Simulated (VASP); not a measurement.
Output of a VASP run:

OSZICAR:
```
       N       E                     dE             d eps       ncg     rms          rms(c)
DAV:   1     0.623014601109E+03    0.62301E+03   -0.35794E+04  1018   0.139E+03
DAV:   2    -0.350572483709E+02   -0.65807E+03   -0.64210E+03  1000   0.435E+02
DAV:   3    -0.661332108357E+02   -0.31076E+02   -0.30574E+02  1145   0.864E+01
DAV:   4    -0.667589256055E+02   -0.62571E+00   -0.62401E+00  1113   0.117E+01
DAV:   5    -0.667721986537E+02   -0.13273E-01   -0.13268E-01  1222   0.166E+00    0.315E+01
DAV:   6    -0.642319902454E+02    0.25402E+01   -0.21950E+01  1063   0.265E+01    0.718E+00
DAV:   7    -0.637862982310E+02    0.44569E+00   -0.30957E+00  1066   0.964E+00    0.718E+00
DAV:   8    -0.636780302846E+02    0.10827E+00   -0.41120E-01  1030   0.355E+00    0.763E-01
DAV:   9    -0.636766321764E+02    0.13981E-02   -0.17755E-02  1201   0.651E-01    0.472E-01
DAV:  10    -0.636761039787E+02    0.52820E-03   -0.26933E-03  1073   0.330E-01    0.119E-01
DAV:  11    -0.636760819319E+02    0.22047E-04   -0.26365E-04  1089   0.894E-02    0.535E-02
DAV:  12    -0.636760815987E+02    0.33318E-06   -0.16571E-05  1116   0.231E-02    0.115E-02
DAV:  13    -0.636760783995E+02    0.31993E-05   -0.28168E-06  1180   0.934E-03    0.447E-03
DAV:  14    -0.636760780243E+02    0.37517E-06   -0.10741E-07   604   0.194E-03    0.124E-03
DAV:  15    -0.636760780820E+02   -0.57658E-07   -0.23783E-08   563   0.756E-04
   1 F= -.63676078E+02 E0= -.63676078E+02  d E =0.000000E+00
```

File OUTCAR:
```
------------------------ aborting loop because EDIFF is reached ----------------------------------------
  FORCE on cell =-STRESS in cart. coord.  units (eV):
  Direction    XX          YY          ZZ          XY          YZ          ZX
  --------------------------------------------------------------------------------------
  Total        0.0504077      0.0504077      0.0504077      0.0000000      0.0000000     -0.0000000
  in kB        0.7624348      0.7624348      0.7624348      0.0000000      0.0000000     -0.0000000
  external PRESSURE =       0.7624348 kB  Pullay stress =       0.0000000 kB
  volume of cell :      105.93
      direct lattice vectors                 reciprocal lattice vectors
     4.731531384  0.000000000  0.000000000     0.211348064  0.000000000  0.000000000
     0.000000000  4.731531384  0.000000000     0.000000000  0.211348064  0.000000000
     0.000000000  0.000000000  4.731531384     0.000000000  0.000000000  0.211348064
 POSITION                                       TOTAL-FORCE (eV/Angst)
 -----------------------------------------------------------------------------------
      0.76809      1.59768      3.13386        -0.004963      0.004963     -0.004963
      3.13386      0.76809      1.59768        -0.004963     -0.004963      0.004963
      3.96344      3.96344      3.96344         0.004963      0.004963      0.004963
      1.59768      3.13386      0.76809         0.004963     -0.004963     -0.004963
      4.11870      2.97859      1.75294        -0.004549      0.004549     -0.004549
      1.75294      4.11870      2.97859        -0.004549     -0.004549      0.004549
      0.61283      0.61283      0.61283         0.004549      0.004549      0.004549
      2.97859      1.75294      4.11870         0.004549     -0.004549     -0.004549
 -----------------------------------------------------------------------------------
    total drift:                                0.000000      0.000001      0.000000
  FREE ENERGIE OF THE ION-ELECTRON SYSTEM (eV)
  ---------------------------------------------------
  free  energy   TOTEN  =       -63.6760780820 eV

  energy  without entropy=      -63.6760780820  energy(sigma->0) =      -63.67607808

 total charge

# of ion       s       p       d       tot
------------------------------------------
    1        0.738   0.856   0.000   1.594
    2        0.738   0.856   0.000   1.594
    3        0.738   0.856   0.000   1.594
    4        0.738   0.856   0.000   1.594
    5        0.331   6.313   6.174  12.819
    6        0.331   6.313   6.174  12.819
    7        0.331   6.313   6.174  12.819
    8        0.331   6.313   6.174  12.819
--------------------------------------------------
tot          4.278  28.676  24.697  57.651

 Electric field gradients after diagonalization (V/A^2)
 (convention: |V_zz| > |V_xx| > |V_yy|)
----------------------------------------------------------------------
 ion       V_xx      V_yy      V_zz     asymmetry (V_yy - V_xx)/ V_zz
----------------------------------------------------------------------
   1      17.819    17.819   -35.638       0.000
   2      17.819    17.819   -35.638       0.000
   3      17.819    17.819   -35.638       0.000
   4      17.819    17.819   -35.638       0.000
   5     -47.832   -47.832    95.665       0.000
   6     -47.832   -47.832    95.665       0.000
   7     -47.832   -47.832    95.665       0.000
   8     -47.832   -47.832    95.665       0.000
```
(Selected blocks of OUTCAR.)

**POSCAR**
```
RuSi
1
    4.7315313841     0.0000000000     0.0000000000
   -0.0000000000     4.7315313841     0.0000000000
   -0.0000000000     0.0000000000     4.7315313841
Si Ru
4 4
Direct
  0.1623343234   0.3376656766   0.6623343234
  0.6623343234   0.1623343234   0.3376656766
  0.8376656766   0.8376656766   0.8376656766
  0.3376656766   0.6623343234   0.1623343234
  0.8704802812   0.6295197188   0.3704802812
  0.3704802812   0.8704802812   0.6295197188
  0.1295197188   0.1295197188   0.1295197188
  0.6295197188   0.3704802812   0.8704802812
```

Task: Reconstruct the remaining input files.

Result: One answer among several that fit: the input of the run itself, PBE GGA, plane waves, VASP's PBE PAW potentials (set 64).

**INCAR**
```
# general
SYSTEM   =  RuSi
PREC     =  Accurate
ENCUT    =  400   # plane-wave cut-off (eV)
LREAL    =  .FALSE.
LASPH    =  .TRUE.   # aspherical one-centre terms

# electronic loop
EDIFF    =  1E-7
NELM     =  100
ALGO     =  Normal   # blocked Davidson
LMAXMIX  =  4   # l cut-off of mixed one-centre charges

# smearing
ISMEAR   =  -5   # tetrahedra, Bloechl

# functional
GGA      =  PE

# ions
ISIF     =  2

# output
LWAVE    =  .FALSE.
LCHARG   =  .TRUE.
LORBIT   =  11   # lm-projected
NEDOS    =  601   # DOS grid

# other
LEFG     =  .TRUE.
```

**KPOINTS**
```
Regular mesh
0
gamma
 5 5 5
```

POTCAR, in this order: Si Ru_pv (PBE.64 set). Program: vasp_std.

The compound is RuSi in the B20 structure. It was relaxed first.
